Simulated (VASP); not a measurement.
# Be3BiP (antiperovskite type (invented)) (Pm-3m) in VASP: further runs, part 2 of 2

VASP 6.6.1. Earlier steps stand in the parts before.

### 3 Relaxation of cell and atoms, LDA

This run uses another cell than the first one, of 15.13 Å³/atom, 1.003 times its volume.

INCAR

```
SYSTEM = Be3BiP
PREC = Accurate
ENCUT = 600
EDIFF = 1E-6
ISMEAR = 0
SIGMA = 0.1
LREAL = .FALSE.
LASPH = .TRUE.
NELM = 60
ALGO = Normal
ISIF = 3
LWAVE = .FALSE.
LCHARG = .FALSE.
GGA = CA
IBRION = 2
NSW = 100
EDIFFG = -0.005
```

KPOINTS

```
Automatic mesh
0
G
  8 8 8
  0 0 0
```

POSCAR

```
Be3BiP
1.0
    4.2288842946      0.0000000000      0.0000000000
    0.0000000000      4.2288842946      0.0000000000
    0.0000000000      0.0000000000      4.2288842946
Bi P Be
1 1 3
Direct
    0.0000000000      0.0000000000      0.0000000000
    0.5000000000      0.5000000000      0.5000000000
    0.5000000000      0.5000000000      0.0000000000
    0.5000000000      0.0000000000      0.5000000000
    0.0000000000      0.5000000000      0.5000000000
```

Potentials or basis: VASP PAW LDA potentials, release 64 (Bi_d, P, Be).

Launch:

```console
$ cat potpaw_LDA.64/Bi_d/POTCAR potpaw_LDA.64/P/POTCAR potpaw_LDA.64/Be/POTCAR > POTCAR
$ mpirun -np 1 vasp_std > vasp.out
```

OUTCAR:

```text
SYSTEM = Be3BiP
   PREC = Accurate
   ENCUT = 600
   EDIFF = 1E-6
   ISMEAR = 0
   LREAL = .FALSE.
   LASPH = .TRUE.
   NELM = 60
   ISIF = 3
   GGA = CA
   IBRION = 2
   NSW = 100
   EDIFFG = -0.005

 ion  position               nearest neighbor table
   1  0.000  0.000  0.000-   3 2.99   4 2.99   5 2.99   4 2.99   5 2.99   3 2.99   5 2.99   5 2.99
                             3 2.99   4 2.99   4 2.99   3 2.99
   2  0.500  0.500  0.500-   3 2.11   4 2.11   5 2.11   3 2.11   4 2.11   5 2.11
   3  0.500  0.500  0.000-   2 2.11   2 2.11   1 2.99   1 2.99   1 2.99   1 2.99
   4  0.500  0.000  0.500-   2 2.11   2 2.11   1 2.99   1 2.99   1 2.99   1 2.99
   5  0.000  0.500  0.500-   2 2.11   2 2.11   1 2.99   1 2.99   1 2.99   1 2.99

  LATTYP: Found a simple cubic cell.
 ALAT       =     4.2288842946

  Lattice vectors:

 A1 = (   4.2288842946,   0.0000000000,   0.0000000000)
 A2 = (   0.0000000000,   4.2288842946,   0.0000000000)
 A3 = (   0.0000000000,   0.0000000000,   4.2288842946)

Analysis of symmetry for initial positions (statically):
=====================================================================
[... 228 lines left out ...]

 E-fermi :   7.2614     XC(G=0): -10.4030

 val. band max:        7.2460645940   @ k =   0.1250   0.0000   0.0000
 cond. band min:       7.2650562821   @ k =   0.5000   0.5000   0.0000
 fundamental gap:      0.0189916880
 Fermi energy:         7.2614196055

 k-point     1 :       0.0000    0.0000    0.0000
  band No.  band energies     occupation
      1     -15.0639      2.00000
      2     -15.0639      2.00000
      3     -15.0542      2.00000
      4     -15.0542      2.00000
      5     -15.0542      2.00000
      6      -6.3698      2.00000
[... 457 lines left out ...]
      4     -15.0484      2.00000
      5     -15.0291      2.00000
      6      -4.9840      2.00000
[... 9 lines left out ...]
     16       9.2769      0.00000
     17      10.4636      0.00000

 [... further k-points ...]
[... 5 lines left out ...]
  --------------------------------------------------------------------------------------
  -------------------------------------------------------------------------------------
  Total        0.0163104      0.0163104      0.0163104     -0.0000000     -0.0000000      0.0000000
  in kB        0.3462944      0.3462944      0.3462944     -0.0000000     -0.0000000      0.0000000
  external PRESSURE =       0.3462944 kB  Pullay stress =       0.0000000 kB

 VOLUME and BASIS-vectors are now :
 -----------------------------------------------------------------------------
  energy-cutoff  :      600.00
  volume of cell :       75.46
      direct lattice vectors                 reciprocal lattice vectors
     4.225807118  0.000000000  0.000000000     0.236641184 -0.000000000  0.000000000
     0.000000000  4.225807118  0.000000000    -0.000000000  0.236641184 -0.000000000
    -0.000000000  0.000000000  4.225807118     0.000000000 -0.000000000  0.236641184

 POSITION                                       TOTAL-FORCE (eV/Angst)
 -----------------------------------------------------------------------------------
      0.00000      0.00000      0.00000        -0.000000      0.000000      0.000000
      2.11290      2.11290      2.11290         0.000000     -0.000000      0.000000
      2.11290      2.11290      0.00000        -0.000000     -0.000000      0.000000
      2.11290      0.00000      2.11290        -0.000000     -0.000000      0.000000
      0.00000      2.11290      2.11290        -0.000000     -0.000000      0.000000
 -----------------------------------------------------------------------------------
    total drift:                                0.000000      0.000000     -0.000000

  FREE ENERGIE OF THE ION-ELECTRON SYSTEM (eV)
  ---------------------------------------------------
  free  energy   TOTEN  =       -20.5958203042 eV

  energy  without entropy=      -20.5922367917  energy(sigma->0) =      -20.59402855

 reached required accuracy - stopping structural energy minimisation
```

OSZICAR:

```text
N       E                     dE             d eps       ncg     rms          rms(c)
DAV:   1     0.182207407251E+03    0.18221E+03   -0.13518E+04  1190   0.169E+03
DAV:   2    -0.542769643179E+01   -0.18764E+03   -0.18479E+03  1267   0.380E+02
DAV:   3    -0.206637392401E+02   -0.15236E+02   -0.14907E+02  1643   0.106E+02
DAV:   4    -0.210917186751E+02   -0.42798E+00   -0.42467E+00  1404   0.175E+01
[... 11 lines left out ...]
DAV:   1    -0.205968164501E+02   -0.10387E-02   -0.26834E-02  1569   0.229E+00    0.161E-01
DAV:   2    -0.205959592463E+02    0.85720E-03   -0.19588E-03  1508   0.627E-01    0.655E-02
DAV:   3    -0.205958216622E+02    0.13758E-03   -0.61979E-04  1662   0.326E-01    0.706E-03
DAV:   4    -0.205958201284E+02    0.15338E-05   -0.20647E-05  1311   0.340E-02    0.432E-03
DAV:   5    -0.205958203042E+02   -0.17584E-06   -0.20137E-06   880   0.176E-02
   2 F= -.20595820E+02 E0= -.20594029E+02  d E =-.435432E-04
```

CONTCAR:

```text
Be3BiP
   1.00000000000000
     4.2258071178071761    0.0000000000000000    0.0000000000000000
     0.0000000000000000    4.2258071178071761    0.0000000000000000
    -0.0000000000000000    0.0000000000000000    4.2258071178071761
  Bi              P               Be
     1     1     3
Direct
     0.0000000000000000    0.0000000000000000    0.0000000000000000
     0.5000000000000000    0.5000000000000000    0.5000000000000000
     0.5000000000000000    0.5000000000000000    0.0000000000000000
     0.5000000000000000    0.0000000000000000    0.5000000000000000
     0.0000000000000000    0.5000000000000000    0.5000000000000000

  0.00000000E+00  0.00000000E+00  0.00000000E+00
  0.00000000E+00  0.00000000E+00  0.00000000E+00
  0.00000000E+00  0.00000000E+00  0.00000000E+00
  0.00000000E+00  0.00000000E+00  0.00000000E+00
  0.00000000E+00  0.00000000E+00  0.00000000E+00
```

Run time: 69 s. Hardware: 1 thread of Intel Xeon Platinum 8375C at 2.90GHz (Ice Lake), shared host; peak memory 0.22 GiB.

What came out:

```
Free energy                            : -20.5958 eV
Relaxed volume                         : 15.09 Å³/atom
Relaxed cell                           : a = 4.226 Å, b = 4.226 Å, c = 4.226 Å, α = 90.00°, β = 90.00°, γ = 90.00°
Space group after relaxing (to 0.05 Å) : Pm-3m (No. 221)
Energy gained by relaxing              : 0.0 meV/atom
Ionic steps                            : 2
Pressure after relaxing                : 0.0 GPa
Band gap on the k mesh                 : zero (band 13 reaches 7.53 eV, above the bottom of band 14 at 6.83 eV)
```

Final structure:
```cif
data_structure
_symmetry_space_group_name_H-M 'P 1'
_symmetry_Int_Tables_number 1
_cell_length_a 4.2258
_cell_length_b 4.2258
_cell_length_c 4.2258
_cell_angle_alpha 90.000
_cell_angle_beta 90.000
_cell_angle_gamma 90.000
_cell_volume 75.46
loop_
_atom_site_label
_atom_site_type_symbol
_atom_site_fract_x
_atom_site_fract_y
_atom_site_fract_z
_atom_site_occupancy
Bi1 Bi 0.00000 0.00000 0.00000 1
P1 P 0.50000 0.50000 0.50000 1
Be1 Be 0.50000 0.50000 0.00000 1
Be2 Be 0.50000 0.00000 0.50000 1
Be3 Be 0.00000 0.50000 0.50000 1
```

Caveat: spin-orbit coupling is left out, which moves the levels of the heavy elements.
